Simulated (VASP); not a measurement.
Level of theory: PBE GGA, VASP's PBE PAW potentials (set 64) (plane waves; VASP).

VASP ran on this input.

**INCAR**
```
SYSTEM = Sn in layer 3 of a Ge(100) film
PREC = Normal; ENCUT = 450; LREAL = Auto
LASPH = .TRUE.; SYMPREC = 1E-4
EDIFF = 1E-6; NELM = 100; NELMIN = 4
ALGO = Normal; LMAXMIX = 4
ISMEAR = 0; SIGMA = 0.05
GGA = PE
LWAVE = .FALSE.; LCHARG = .FALSE.; LORBIT = 11
LVHAR = .TRUE.
DIPOL = 0.5 0.5 0.5
LDIPOL = .TRUE.; IDIPOL = 3
```

### KPOINTS
```
Automatic
0
gamma
3 3 1
```

File POSCAR:
```
Sn in layer 3 of a Ge(100) film
1
    8.1458700000     0.0000000000     0.0000000000
    0.0000000000     8.1458700000     0.0000000000
    0.0000000000     0.0000000000    31.3220000000
Ge Sn H
43 1 16
Direct
  0.0005194672   0.0001426840   0.2694408193
  0.2487902922   0.0003633920   0.3147909876
  0.2497053233   0.2485042140   0.3612036891
  0.0002153586   0.2498363787   0.4072782257
  0.9999943887   0.0000610582   0.4533034288
  0.2492902858   0.9999587266   0.4994525289
  0.2511533470   0.2518235883   0.5449067283
  0.9998764861   0.2590878715   0.5900370784
  0.2645695091   0.0000207602   0.6876016845
  0.2547253871   0.2536666193   0.7306195637
  0.0008126612   0.5001812043   0.2715547444
  0.2508881718   0.5004186468   0.3161675349
  0.2496237002   0.7521926212   0.3612008523
  0.0000574981   0.7502764245   0.4072923842
  0.9998726934   0.4999116553   0.4532866044
  0.2522097487   0.4999577594   0.4984292303
  0.2510719302   0.7480082114   0.5448945135
  0.9998063074   0.7409636190   0.5900116805
  0.9997735055   0.4999972339   0.6379016669
  0.2503693466   0.4999621675   0.6839365521
  0.2547806319   0.7461046147   0.7306223721
  0.5008203664   0.0002319782   0.2707553278
  0.7524152486   0.0002831904   0.3149021579
  0.7510708604   0.2484617593   0.3612088759
  0.5003213726   0.2482536276   0.4068520872
  0.4999358492   0.0000525072   0.4535106438
  0.7504012329   0.0000806713   0.4994388486
  0.7487645874   0.2518553429   0.5449388273
  0.4999875785   0.2503555675   0.5917117125
  0.5000625368   0.0000276254   0.6379045390
  0.7348429601   0.9998852692   0.6876679562
  0.7449265143   0.2538144295   0.7306944141
  0.5008276867   0.5003857189   0.2715249915
  0.7508729417   0.5002929466   0.3161212131
  0.7511533426   0.7520008669   0.3611693569
  0.5003705963   0.7517869138   0.4068525625
  0.4997985783   0.4998809604   0.4518283578
  0.7472687669   0.5000656690   0.4984654403
  0.7486647218   0.7482596294   0.5449247465
  0.4998973490   0.7496314966   0.5916552586
  0.4998761990   0.4999188626   0.6378008778
  0.7493090493   0.4999284810   0.6840193574
  0.7448693185   0.7459589418   0.7307156253
  0.9997536670   0.9999954797   0.6398556110
  0.0001093675   0.1515442642   0.2394937175
  0.0001142297   0.8483754303   0.2396012067
  0.3975879425   0.2669333233   0.7631341621
  0.0976642698   0.2487139100   0.7586503501
  0.0001050417   0.6503380461   0.2411633499
  0.0001433890   0.3496123152   0.2412471311
  0.3976307968   0.7328336795   0.7631680094
  0.0977383386   0.7510690782   0.7586733055
  0.5002266629   0.1510309838   0.2405229480
  0.5002017228   0.8493822218   0.2406422816
  0.9018654582   0.2487205882   0.7587626234
  0.6019376245   0.2669939076   0.7632231582
  0.5001196003   0.6508020208   0.2412060175
  0.5001018101   0.3496649935   0.2412972492
  0.9018723612   0.7509470767   0.7587807803
  0.6019470203   0.7326457749   0.7632590507
```

POTCAR, in this order: Ge Sn H (PBE.64 set). Program: vasp_std. Read from the step before: WAVECAR.

**Question.** What will the output report for the number of irreducible k-points (NKPTS), largest plane-wave count, number of space-group operations, FFT grid (NGX, NGY, NGZ)?

**Answer.** 
The number of irreducible k-points (NKPTS) is 5 and the largest plane-wave count comes out as 45112. The number of space-group operations is 1 and the FFT grid (NGX, NGY, NGZ) is 42 × 42 × 168.

The cell is a thin slab with vacuum, built from Ge (diamond).
